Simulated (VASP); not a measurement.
# CsLiBr2 (alpha-NaFeO2 type (invented)) (R-3m) in VASP: a series of runs, part 2 of 2

VASP 6.6.1. Earlier steps stand in the parts before.

**4. Relaxation of cell and atoms, PBEsol**

This run uses another cell than the first one, of 32.01 Å³/atom, 1.034 times its volume.

INCAR

```
  ALGO = Normal
  EDIFF = 1E-6
  EDIFFG = -0.05
  ENCUT = 600
  GGA = PS
  IBRION = 2
  ISIF = 3
  ISMEAR = 0
  LASPH = T
  LCHARG = F
  LREAL = F
  LWAVE = F
  NELM = 60
  NSW = 100
  PREC = Accurate
  SIGMA = 0.1
```

KPOINTS

```
k-points
0
Gamma
  6 6 6
```

POSCAR

```
CsLiBr2
1.0
    2.2450640000      1.2961880000      7.3323480000
   -2.2450640000      1.2961880000      7.3323480000
    0.0000000000     -2.5923770000      7.3323480000
Li Cs Br
1 1 2
Direct
    1.0000000000      0.0000000000      0.0000000000
    0.5000000000      0.5000000000      0.5000000000
    0.2500000000      0.2500000000      0.2500000000
    0.7500000000      0.7500000000      0.7500000000
```

Potentials or basis: VASP PAW PBE potentials, release 64 (Li_sv, Cs_sv, Br).

Started as:

```bash
$ cat potpaw_PBE.64/Li_sv/POTCAR potpaw_PBE.64/Cs_sv/POTCAR potpaw_PBE.64/Br/POTCAR > POTCAR
$ mpirun -np 1 vasp_std > vasp.out
```

OUTCAR:

```text
EDIFF = 1E-6
   EDIFFG = -0.05
   ENCUT = 600
   GGA = PS
   IBRION = 2
   ISIF = 3
   ISMEAR = 0
   LASPH = T
   LREAL = F
   NELM = 60
   NSW = 100
   PREC = Accurate

 ion  position               nearest neighbor table
   1  0.000  0.000  0.000-
   2  0.500  0.500  0.500-
   3  0.250  0.250  0.250-
   4  0.750  0.750  0.750-

  LATTYP: Found a trigonal (rhomboedric) cell.
 ALAT       =     7.7771294761
 COS(alpha) =     0.8333333166

  Lattice vectors:

 A1 = (   2.2450640000,   1.2961880000,   7.3323480000)
 A2 = (  -2.2450640000,   1.2961880000,   7.3323480000)
 A3 = (   0.0000000000,  -2.5923770000,   7.3323480000)

Analysis of symmetry for initial positions (statically):
=====================================================================
 Subroutine PRICEL returns:
 Original cell was already a primitive cell.
[... 773 lines left out ...]
     17       6.4285      0.00000

 [... further k-points ...]

[... ionic steps 4 to 10 ...]

--------------------------------------- Ionic step       11  -------------------------------------------

 number of electron      25.9999998 magnetization

------------------------ aborting loop because EDIFF is reached ----------------------------------------
[... 71 lines left out ...]
--------------------------------------- Ionic step       13  -------------------------------------------

 number of electron      25.9999996 magnetization

 Free energy of the ion-electron system (eV)
  ---------------------------------------------------
  ext. energy  EPLUGINS =         0.00000000
  ---------------------------------------------------
  free energy    TOTEN  =       -12.91154107 eV

  energy without entropy =      -12.91154107  energy(sigma->0) =      -12.91154107

 E-fermi :   0.3464     XC(G=0):  -8.2289

 val. band max:       -0.1342700873   @ k =   0.0000   0.0000   0.0000
 cond. band min:       3.6978665552   @ k =   0.0000   0.0000   0.0000
 fundamental gap:      3.8321366425
 Fermi energy:         0.3464363332

 k-point     1 :       0.0000    0.0000    0.0000
  band No.  band energies     occupation
      1     -43.9773      2.00000
      2     -20.1685      2.00000
      3     -13.0718      2.00000
      4     -12.8291      2.00000
      5      -6.8472      2.00000
      6      -6.6468      2.00000
[... 502 lines left out ...]
  FREE ENERGIE OF THE ION-ELECTRON SYSTEM (eV)
  ---------------------------------------------------
  free  energy   TOTEN  =       -12.9115410652 eV

  energy  without entropy=      -12.9115410652  energy(sigma->0) =      -12.91154107

 reached required accuracy - stopping structural energy minimisation
```

OSZICAR:

```text
N       E                     dE             d eps       ncg     rms          rms(c)
DAV:   1     0.190544852128E+03    0.19054E+03   -0.11035E+04  1088   0.147E+03
DAV:   2     0.395091709676E+01   -0.18659E+03   -0.18190E+03  1540   0.236E+02
DAV:   3    -0.118459517304E+02   -0.15797E+02   -0.15778E+02  1250   0.805E+01
DAV:   4    -0.124588891870E+02   -0.61294E+00   -0.61247E+00  2114   0.141E+01
[... 124 lines left out ...]
DAV:   3    -0.129116185517E+02    0.43592E-02   -0.14034E-02  1338   0.626E-01    0.127E-01
DAV:   4    -0.129115426157E+02    0.75936E-04   -0.45838E-04  1539   0.127E-01    0.622E-02
DAV:   5    -0.129115369517E+02    0.56640E-05   -0.94103E-05  1451   0.627E-02    0.157E-02
DAV:   6    -0.129115402091E+02   -0.32574E-05   -0.74700E-06  1377   0.176E-02    0.475E-03
DAV:   7    -0.129115410652E+02   -0.85611E-06   -0.13337E-06  1072   0.778E-03
  13 F= -.12911541E+02 E0= -.12911541E+02  d E =-.522427E-02
```

Wall time 28 min (1 thread of Intel Xeon Platinum 8488C (Sapphire Rapids), shared host); peak memory 0.68 GiB.

What came out:

```yaml
Free_energy: -12.9115 eV
Relaxed_volume: 30.87 Å³/atom
Relaxed_cell: a = 8.097 Å, b = 8.097 Å, c = 8.097 Å, α = 30.81°, β = 30.81°, γ = 30.81°
Space_group_after_relaxing_to_0.05_Å: R-3m (No. 166)
Energy_gained_by_relaxing: 215.6 meV/atom
Ionic_steps: 13
Pressure_after_relaxing: 0.1 GPa
Largest_force_after_relaxing: 0.045 eV/Å
Band_gap_on_the_k_mesh: 3.83 eV, direct
```

Forces in eV/Å, atoms in the order of the input:
```
Li   0.000  0.000  0.000
Cs   0.000  0.000  0.000
Br   0.000  0.000 -0.045
Br   0.000  0.000  0.045
```

Step by step:
| step | energy change (eV) | largest force (eV/Å) | pressure (GPa) | volume (Å³) |
| --- | --- | --- | --- | --- |
| 1 | 0.0000 | 1.6815 | 3.42 | 128.02 |
| 2 | -0.3586 | 1.0078 | 0.34 | 141.12 |
| 3 | -0.4327 | 0.6399 | -1.08 | 151.85 |
| 4 | -0.5208 | 0.5995 | -1.01 | 147.84 |
| 5 | -0.7396 | 0.4179 | -0.64 | 136.23 |
| 6 | -0.7384 | 0.5356 | 1.90 | 114.80 |
| 7 | -0.8355 | 0.1841 | -0.02 | 127.33 |
| 8 | -0.8458 | 0.0177 | 0.41 | 123.35 |
| 9 | -0.8461 | 0.0449 | 0.33 | 123.94 |
| 10 | -0.8573 | 0.0792 | -0.16 | 125.77 |
| 11 | -0.8573 | 0.0828 | -0.17 | 125.83 |
| 12 | -0.8614 | 0.0623 | -0.05 | 124.57 |
| 13 | -0.8625 | 0.0445 | 0.06 | 123.49 |

Final structure:
```xyz
4
Lattice="2.1508 1.2418 7.7062 -2.1508 1.2418 7.7062 0.0000 -2.4835 7.7062" Properties=species:S:1:pos:R:3 pbc="T T T"
Li    0.0000    0.0000    0.0000
Cs    0.0000    0.0000   11.5593
Br    0.0000    0.0000    6.2995
Br    0.0000    0.0000   16.8191
```

Caveat: the cutoff is under 1.25 times the usual one of these potentials, so pressure, stress and relaxed cells hold a basis-set (Pulay) error; the PAW data sets were made with another functional, which shifts forces and pressure a little; spin-orbit coupling is left out, which moves the levels of the heavy elements; the relaxation stopped at a loose force limit of 0.05 eV/Å, so its end isn't a converged minimum. A k mesh can miss the band edges.

**5. Summary**

```csv
task,cell,cutoff (eV),smearing,gap on the mesh (eV),largest force (eV/Å)
single point,"a = 8.106 Å, angles 30.8°, 4 atoms",520,gaussian 0.01 eV,3.86,0.01
single point,"a = 8.010 Å, angles 31.8°, 4 atoms",520,gaussian 0.1 eV,3.85,0.03
relaxation of cell and atoms,"relaxed from a = 7.777 Å, angles 33.6°, 4 atoms",600,gaussian 0.1 eV,3.83,0.04
```

Alike in all rows: level PBEsol; potentials or basis VASP PAW PBE potentials, release 64 (Li_sv, Cs_sv, Br); no spin polarisation; k mesh 6 × 6 × 6.

Caveats: the cutoff is under 1.25 times the usual one of these potentials, so pressure, stress and relaxed cells hold a basis-set (Pulay) error; the PAW data sets were made with another functional, which shifts forces and pressure a little; spin-orbit coupling is left out, which moves the levels of the heavy elements; the relaxation stopped at a loose force limit of 0.05 eV/Å, so its end isn't a converged minimum (some runs).

Absolute energies hang on the potentials; compare differences alone.
